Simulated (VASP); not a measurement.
A convergence study with VASP on Mg$_{2}$Si (antifluorite): a few settings are varied, all else stays as given below, so the limit is that of these other settings. The cell's lengths are 1 % over those of the tabulated start and one atom is moved, so it is off equilibrium.

```yaml
crystal:
  lattice:
    - [0.00000, 3.20675, 3.20675]
    - [3.20675, 0.00000, 3.20675]
    - [3.20675, 3.20675, 0.00000]
  atoms:
    - { symbol: Mg, position: [0.25000, 0.25000, 0.25000] }
    - { symbol: Mg, position: [0.75000, 0.75000, 0.75000] }
    - { symbol: Si, position: [0.99055, 0.00945, 0.00945] }
```

Calculation: PBEsol GGA, VASP's PBE PAW potentials (set 64) (plane waves; VASP). The last row used: 900 eV cut-off, 5×5×5 Γ-centred mesh, Gaussian smearing of 0.050 eV, potentials Mg Si_sv_GW.

Gaps are read on the run's mesh, which can miss a band edge. Energies of different potentials or hybrids have different zeros.

| setting | E (eV/atom) | pressure (GPa) | gap on the mesh (eV) | plane waves |
|---|---|---|---|---|
| ENCUT = 520, POTCAR Mg Si | -3.1953 | -2.15 | 0.390 | 1807 |
| ENCUT = 700, POTCAR Mg Si | -3.1954 | -2.15 | 0.390 | 2790 |
| ENCUT = 900, POTCAR Mg Si | -3.1955 | -2.15 | 0.390 | 4079 |
| ENCUT = 300, POTCAR Mg_pv Si | [?] | [?] | [?] | 794 |
| ENCUT = 400, POTCAR Mg_pv Si | -3.1851 | -5.26 | 0.390 | 1243 |
| ENCUT = 520, POTCAR Mg_pv Si | -3.1897 | -2.15 | 0.391 | 1807 |
| ENCUT = 700, POTCAR Mg_pv Si | [?] | [?] | 0.391 | 2790 |
| ENCUT = 900, POTCAR Mg_pv Si | -3.1912 | -2.05 | 0.391 | 4079 |
| ENCUT = 300, POTCAR Mg_sv Si | -3.3419 | -158.04 | 0.298 | 794 |
| ENCUT = 400, POTCAR Mg_sv Si | -3.2006 | -30.45 | 0.377 | 1243 |
| ENCUT = 520, POTCAR Mg_sv Si | -3.2076 | -3.34 | 0.390 | 1807 |
| ENCUT = 700, POTCAR Mg_sv Si | -3.2068 | -2.54 | 0.390 | 2790 |
| ENCUT = 900, POTCAR Mg_sv Si | -3.1999 | -2.12 | 0.391 | 4079 |
| ENCUT = 300, POTCAR Mg Si_GW | -3.1954 | -2.19 | 0.391 | 794 |
| ENCUT = 400, POTCAR Mg Si_GW | -3.1959 | -2.16 | 0.391 | 1243 |
| ENCUT = 520, POTCAR Mg Si_GW | -3.1959 | -2.17 | 0.391 | 1807 |
| ENCUT = 700, POTCAR Mg Si_GW | -3.1960 | -2.17 | 0.391 | 2790 |
| ENCUT = 900, POTCAR Mg Si_GW | -3.1960 | -2.17 | 0.391 | 4079 |
| ENCUT = 300, POTCAR Mg Si_sv_GW | 17.0009 | -1035.84 | 0.513 | 794 |
| ENCUT = 400, POTCAR Mg Si_sv_GW | -2.1664 | -97.93 | 0.406 | 1243 |
| ENCUT = 520, POTCAR Mg Si_sv_GW | -3.1657 | -10.82 | 0.393 | 1807 |
| ENCUT = 700, POTCAR Mg Si_sv_GW | -3.1980 | -2.38 | 0.391 | 2790 |
| ENCUT = 900, POTCAR Mg Si_sv_GW | -3.1986 | -2.45 | 0.391 | 4079 |

### Question
What belongs in the gaps?

### Answer

- ENCUT = 700, POTCAR Mg_pv Si, E (eV/atom): -3.1915
- ENCUT = 700, POTCAR Mg_pv Si, pressure (GPa): -2.24
- ENCUT = 300, POTCAR Mg_pv Si, E (eV/atom): -2.8962
- ENCUT = 300, POTCAR Mg_pv Si, pressure (GPa): -51.91
- ENCUT = 300, POTCAR Mg_pv Si, gap on the mesh (eV): 0.387

Left out are rungs that failed or repeat a setting and relaxations that didn't move; long series are thinned to 24 rows.

The compound is Mg2Si in the antifluorite structure. The cell was not relaxed at this level, it is distorted from the ideal structure.
